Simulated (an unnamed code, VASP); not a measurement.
# ZrSeS in two plane-wave programs, part 2 of 3

One calculation is typed for both programs; each brings its own data sets. How far apart do they land? The cell is taken from a series of runs on this material, whose earlier steps may have relaxed, scaled, displaced or heated it; both programs get it as it stands.

VASP 6.6.1 and the unnamed code.

So far: Set-up; the unnamed code: zone-centre phonons, PBEsol.

### 3. VASP: zone-centre phonons, PBEsol

Level of this step: PBEsol; plane waves and PAW (Zr_sv, S, Se) (VASP).

The same cell, functional and mesh now go to VASP, with its own data sets.

Lines of VASP's logs that name or quote its potential files are left out.

INCAR

```
SYSTEM = ZrSeS
PREC = Accurate
ENCUT = 500
EDIFF = 1E-08
NELM = 120
ISMEAR = 0
SIGMA = 0.01
LREAL = .FALSE.
ALGO = Normal
GGA = PS
NBANDS = 18
LASPH = .TRUE.
LORBIT = 11
LWAVE = .FALSE.
LCHARG = .FALSE.
ISIF = 2
IBRION = 8
GGA_COMPAT = .FALSE.
EFERMI = MIDGAP
NELMDL = -8
KPAR = 2
```

POSCAR

```
ZrSeS
1.0
    3.6853341510      0.0000000000      0.0000000000
   -1.8426670755      3.2235089262      0.0000000000
    0.0000000000      0.0000000000     30.0000000000
Zr S Se
1 1 1
Direct
    0.0001931484      0.0003862968      0.3349468841
    0.3324699926      0.6649399853      0.3809593992
    0.6673368589      0.3346737179      0.2807603835
```

KPOINTS

```
Automatic mesh
0
Gamma
12 12 1
0 0 0
```

Potentials, in the order of the species: Zr_sv, S and Se (PBE family, release 64).

The run is started by

```bash
$ mpirun -np 2 vasp_std
```

Log:

```text
[banner, memory and clock lines left out]
running    2 mpi-ranks, on    1 nodes
 distrk:  each k-point on    1 cores,    2 groups
 distr:  one band on    1 cores,    1 groups

 POSCAR found type information on POSCAR ZrS Se
 POSCAR found :  3 types and       3 ions
|                                                                             |
|               ----> ADVICE to this user running VASP <----                  |
|                                                                             |
|     You enforced a specific xc type in the INCAR file but a different       |
|     [... a line on the potential file left out ...]
|     I HOPE YOU KNOW WHAT YOU ARE DOING!                                     |
|                                                                             |

 LDA part: xc-table for (Slater+PW92), standard interpolation
 POSCAR, INCAR and KPOINTS ok, starting setup
 FFT: planning ... GRIDC
 FFT: planning ... GRID_SOFT
 FFT: planning ... GRID
 WAVECAR not read
 entering main loop
       N       E                     dE             d eps       ncg     rms          rms(c)
DAV:   1     0.165580611529E+03    0.16558E+03   -0.97419E+03  1996   0.929E+02
DAV:   2    -0.177370811863E+01   -0.16735E+03   -0.16316E+03  2160   0.209E+02
DAV:   3    -0.227122782854E+02   -0.20939E+02   -0.20885E+02  2784   0.685E+01
DAV:   4    -0.234276723491E+02   -0.71539E+00   -0.71398E+00  2278   0.113E+01
DAV:   5    -0.234537798084E+02   -0.26107E-01   -0.26094E-01  2502   0.198E+00
DAV:   6    -0.234541487318E+02   -0.36892E-03   -0.36886E-03  2230   0.261E-01
DAV:   7    -0.234541611822E+02   -0.12450E-04   -0.12450E-04  2502   0.401E-02
DAV:   8    -0.234541614263E+02   -0.24410E-06   -0.24403E-06  2352   0.641E-03    0.154E+01
DAV:   9    -0.217307353344E+02    0.17234E+01   -0.58184E+00  1704   0.134E+01    0.681E+00
DAV:  10    -0.216431902207E+02    0.87545E-01   -0.62361E-01  2268   0.425E+00    0.245E+00
DAV:  11    -0.216409153453E+02    0.22749E-02   -0.71645E-02  2080   0.160E+00    0.650E-01
DAV:  12    -0.216390323493E+02    0.18830E-02   -0.74052E-03  2126   0.616E-01    0.304E-01
DAV:  13    -0.216382667335E+02    0.76562E-03   -0.16840E-03  2256   0.266E-01    0.102E-01
DAV:  14    -0.216381575157E+02    0.10922E-03   -0.16466E-04  2200   0.685E-02    0.453E-02
[...]
DAV:  24    -0.216387328680E+02   -0.40589E-05   -0.92792E-08  1978   0.770E-04    0.492E-04
DAV:  25    -0.216387367173E+02   -0.38493E-05   -0.11278E-07  1922   0.794E-04    0.519E-04
DAV:  26    -0.216387370928E+02   -0.37548E-06   -0.13264E-09  1832   0.214E-04    0.203E-04
DAV:  27    -0.216387377568E+02   -0.66402E-06   -0.32838E-09  1634   0.205E-04    0.200E-04
DAV:  28    -0.216387378607E+02   -0.10388E-06    0.18103E-10  1616   0.880E-05    0.669E-05
DAV:  29    -0.216387379353E+02   -0.74577E-07    0.66302E-10  1360   0.644E-05    0.333E-05
DAV:  30    -0.216387379455E+02   -0.10260E-07    0.91413E-10  1306   0.287E-05    0.976E-06
DAV:  31    -0.216387379511E+02   -0.55984E-08    0.94323E-10  1184   0.167E-05
   1 F= -.21638738E+02 E0= -.21638738E+02  d E =0.000000E+00
 Linear response reoptimize wavefunctions to high precision
DAV:   1    -0.216387379540E+02   -0.29195E-08    0.95853E-10  1368   0.121E-05
DAV:   2    -0.216387379541E+02   -0.21828E-10    0.96327E-10  1088   0.289E-06
 Linear response DOF=           9
 Linear response progress:
  Degree of freedom:   1/  9
       N       E                     dE             d eps       ncg     rms          rms(c)
RMM:   1    -0.715916848584E+00   -0.71592E+00    0.30223E+00  2942   0.147E+01
RMM:   2    -0.662740937916E+00    0.53176E-01   -0.21894E-01  4254   0.287E+00    0.231E-01
RMM:   3    -0.664943191480E+00   -0.22023E-02   -0.39975E-02  5128   0.907E-01    0.955E-02
RMM:   4    -0.667444959824E+00   -0.25018E-02   -0.93519E-03  6501   0.325E-01    0.551E-02
RMM:   5    -0.667792397148E+00   -0.34744E-03   -0.60181E-04  6634   0.106E-01    0.231E-02
RMM:   6    -0.667740686902E+00    0.51710E-04   -0.13176E-04  6714   0.539E-02    0.463E-03
[...]
first order change of Fermi-energy  -0.47834E-03
 force on displaced ion       2 direction 1 :  -4.916   0.011  -0.001
 Linear response progress:
  Degree of freedom:   5/  9
       N       E                     dE             d eps       ncg     rms          rms(c)
RMM:   1    -0.117304082743E+00   -0.11730E+00   -0.12616E-01  4029   0.175E+00
RMM:   2    -0.103448461679E+00    0.13856E-01   -0.12864E-02  3139   0.541E-01    0.139E-01
RMM:   3    -0.103876795386E+00   -0.42833E-03   -0.12452E-03  3260   0.176E-01    0.681E-02
RMM:   4    -0.104331372877E+00   -0.45458E-03   -0.45046E-04  3263   0.916E-02    0.221E-02
RMM:   5    -0.104416361063E+00   -0.84988E-04   -0.12076E-04  3664   0.400E-02    0.123E-02
RMM:   6    -0.104400304947E+00    0.16056E-04   -0.21902E-05  3745   0.161E-02    0.437E-03
RMM:   7    -0.104415278488E+00   -0.14974E-04   -0.13871E-05  3813   0.755E-03    0.177E-03
RMM:   8    -0.104419668557E+00   -0.43901E-05   -0.63975E-06  3964   0.367E-03    0.422E-04
RMM:   9    -0.104419639377E+00    0.29180E-07   -0.14526E-05  4060   0.169E-03    0.216E-04
RMM:  10    -0.104419498637E+00    0.14074E-06   -0.54641E-06  4070   0.842E-04    0.116E-04
RMM:  11    -0.104419547379E+00   -0.48743E-07   -0.48182E-06  4122   0.440E-04    0.896E-05
[...]
RMM:  14    -0.140841000987E+00    0.22037E-06    0.12158E-07  3903   0.234E-04    0.271E-05
RMM:  15    -0.140841088754E+00   -0.87767E-07   -0.27293E-08  3751   0.143E-04    0.144E-05
RMM:  16    -0.140841005110E+00    0.83644E-07    0.52493E-07  3570   0.114E-04    0.172E-05
RMM:  17    -0.140841013289E+00   -0.81789E-08    0.28799E-07  3807   0.687E-05    0.584E-06
RMM:  18    -0.140840991958E+00    0.21331E-07    0.29733E-07  3862   0.404E-05    0.263E-06
RMM:  19    -0.140840982430E+00    0.95283E-08    0.15741E-07  3489   0.285E-05    0.206E-06
RMM:  20    -0.140840977926E+00    0.45037E-08    0.74218E-08  3708   0.181E-05    0.860E-07
 first order change of Fermi-energy  -0.11681E+01
 force on displaced ion       2 direction 3 :   0.000   0.092  -8.854
 Linear response progress:
  Degree of freedom:   7/  9
       N       E                     dE             d eps       ncg     rms          rms(c)
RMM:   1    -0.847859904081E-01   -0.84786E-01   -0.22196E-02  6784   0.124E+00
RMM:   2    -0.785049281106E-01    0.62811E-02   -0.80572E-03  5258   0.378E-01    0.914E-02
RMM:   3    -0.788639744926E-01   -0.35905E-03   -0.12157E-03  5817   0.132E-01    0.533E-02
RMM:   4    -0.792968924994E-01   -0.43292E-03   -0.32286E-04  5590   0.808E-02    0.975E-03
RMM:   5    -0.792732618600E-01    0.23631E-04   -0.10662E-04  6296   0.332E-02    0.603E-03
RMM:   6    -0.792784348878E-01   -0.51730E-05   -0.20005E-05  6622   0.147E-02    0.328E-03
RMM:   7    -0.792892044356E-01   -0.10770E-04   -0.93385E-06  6842   0.652E-03    0.207E-03
RMM:   8    -0.792936157241E-01   -0.44113E-05   -0.11094E-05  6694   0.353E-03    0.445E-04
RMM:   9    -0.792954083366E-01   -0.17926E-05    0.70526E-06  6955   0.176E-03    0.278E-04
RMM:  10    -0.792956230373E-01   -0.21470E-06   -0.27041E-06  7060   0.881E-04    0.819E-05
RMM:  11    -0.792957748493E-01   -0.15181E-06    0.19409E-06  7110   0.447E-04    0.729E-05
RMM:  12    -0.792957239582E-01    0.50891E-07   -0.10718E-06  7055   0.240E-04    0.253E-05
RMM:  13    -0.792956821137E-01    0.41845E-07    0.43209E-07  7075   0.129E-04    0.181E-05
RMM:  14    -0.792957088393E-01   -0.26726E-07   -0.35406E-07  7145   0.718E-05    0.882E-06
RMM:  15    -0.792957195572E-01   -0.10718E-07    0.13282E-07  7274   0.383E-05    0.694E-06
RMM:  16    -0.792957395298E-01   -0.19973E-07   -0.10722E-07  6830   0.220E-05    0.269E-06
RMM:  17    -0.792957536224E-01   -0.14093E-07    0.40954E-08  6904   0.135E-05    0.127E-06
RMM:  18    -0.792957528217E-01    0.80073E-09   -0.27163E-08  6734   0.808E-06    0.829E-07
 first order change of Fermi-energy  -0.47593E-03
 force on displaced ion       3 direction 1 :  -3.456  -0.007   0.001
 Linear response progress:
  Degree of freedom:   8/  9
       N       E                     dE             d eps       ncg     rms          rms(c)
RMM:   1    -0.851235216442E-01   -0.85124E-01   -0.22671E-02  3969   0.124E+00
RMM:   2    -0.787307404588E-01    0.63928E-02   -0.80427E-03  3073   0.379E-01    0.916E-02
RMM:   3    -0.790905201225E-01   -0.35978E-03   -0.11482E-03  3353   0.132E-01    0.532E-02
RMM:   4    -0.795174652925E-01   -0.42695E-03   -0.32484E-04  3226   0.808E-02    0.100E-02
RMM:   5    -0.795031480315E-01    0.14317E-04   -0.10883E-04  3669   0.332E-02    0.623E-03
RMM:   6    -0.795063611599E-01   -0.32131E-05   -0.19886E-05  3872   0.146E-02    0.319E-03
RMM:   7    -0.795163681392E-01   -0.10007E-04   -0.10169E-05  3900   0.642E-03    0.191E-03
RMM:   8    -0.795198120335E-01   -0.34439E-05   -0.16754E-05  3906   0.346E-03    0.501E-04
RMM:   9    -0.795210883922E-01   -0.12764E-05    0.77051E-06  4064   0.174E-03    0.325E-04
RMM:  10    -0.795220144128E-01   -0.92602E-06   -0.34781E-06  3983   0.932E-04    0.699E-05
RMM:  11    -0.795218549824E-01    0.15943E-06    0.26770E-06  4136   0.495E-04    0.642E-05
RMM:  12    -0.795220009685E-01   -0.14599E-06   -0.13956E-06  4037   0.271E-04    0.182E-05
RMM:  13    -0.795219902126E-01    0.10756E-07    0.58106E-07  4159   0.147E-04    0.125E-05
RMM:  14    -0.795219488020E-01    0.41411E-07   -0.48433E-07  4097   0.794E-05    0.109E-05
RMM:  15    -0.795219741040E-01   -0.25302E-07    0.84149E-08  4081   0.431E-05    0.563E-06
RMM:  16    -0.795220010809E-01   -0.26977E-07   -0.13400E-07  4117   0.246E-05    0.297E-06
RMM:  17    -0.795219935014E-01    0.75795E-08    0.50750E-08  4088   0.144E-05    0.131E-06
 first order change of Fermi-energy  -0.27834E-02
 force on displaced ion       3 direction 2 :  -0.000  -3.416   0.126
 Linear response progress:
  Degree of freedom:   9/  9
       N       E                     dE             d eps       ncg     rms          rms(c)
RMM:   1    -0.125592412817E+00   -0.12559E+00   -0.15152E-02  3958   0.126E+00
RMM:   2    -0.118071513593E+00    0.75209E-02   -0.71472E-03  3076   0.377E-01    0.164E-01
RMM:   3    -0.118150063128E+00   -0.78550E-04   -0.74473E-04  3185   0.128E-01    0.110E-01
RMM:   4    -0.118292179528E+00   -0.14212E-03   -0.32809E-04  3390   0.722E-02    0.263E-02
RMM:   5    -0.118322893719E+00   -0.30714E-04   -0.92731E-05  3661   0.369E-02    0.911E-03
RMM:   6    -0.118298582611E+00    0.24311E-04   -0.24296E-05  3795   0.171E-02    0.440E-03
RMM:   7    -0.118292173331E+00    0.64093E-05   -0.77331E-06  3750   0.931E-03    0.937E-04
RMM:   8    -0.118295906157E+00   -0.37328E-05   -0.12718E-05  3886   0.440E-03    0.888E-04
RMM:   9    -0.118295957706E+00   -0.51549E-07    0.63132E-07  3906   0.235E-03    0.472E-04
RMM:  10    -0.118296335302E+00   -0.37760E-06    0.14081E-06  3973   0.123E-03    0.268E-04
RMM:  11    -0.118295525443E+00    0.80986E-06   -0.10275E-07  3940   0.652E-04    0.847E-05
RMM:  12    -0.118295608660E+00   -0.83217E-07   -0.11529E-06  3818   0.378E-04    0.981E-05
RMM:  13    -0.118295546753E+00    0.61907E-07    0.15282E-07  3603   0.262E-04    0.605E-05
RMM:  14    -0.118295618503E+00   -0.71750E-07   -0.44715E-07  3961   0.154E-04    0.471E-05
RMM:  15    -0.118295611251E+00    0.72526E-08   -0.19631E-07  3722   0.894E-05    0.261E-05
RMM:  16    -0.118295651007E+00   -0.39757E-07   -0.30471E-07  4029   0.518E-05    0.939E-06
RMM:  17    -0.118295698079E+00   -0.47071E-07   -0.10994E-07  3460   0.443E-05    0.141E-05
RMM:  18    -0.118295718807E+00   -0.20728E-07   -0.13627E-07  4003   0.218E-05    0.951E-06
RMM:  19    -0.118295726983E+00   -0.81758E-08   -0.16843E-08  3589   0.154E-05    0.275E-06
 first order change of Fermi-energy  -0.54638E+00
 force on displaced ion       3 direction 3 :   0.000   0.109  -9.197
 Linear response finished
```

(Part 2 of 3 ends here.)

[Lines on the potential files, build, host, timing and source positions are cut from VASP's logs without a mark.]

[Logs are printed without paths, hosts, clocks, repeated set-up lines and the standing remarks that a program may print on its own settings, such as how far it seeks lower states.]

[Hosts, paths, dates, database ids (printed as entryN), source tags and the programs' standing remarks are cut or masked in the printed files.]

[VASP runs that did not converge can be left out without a line of their own.]
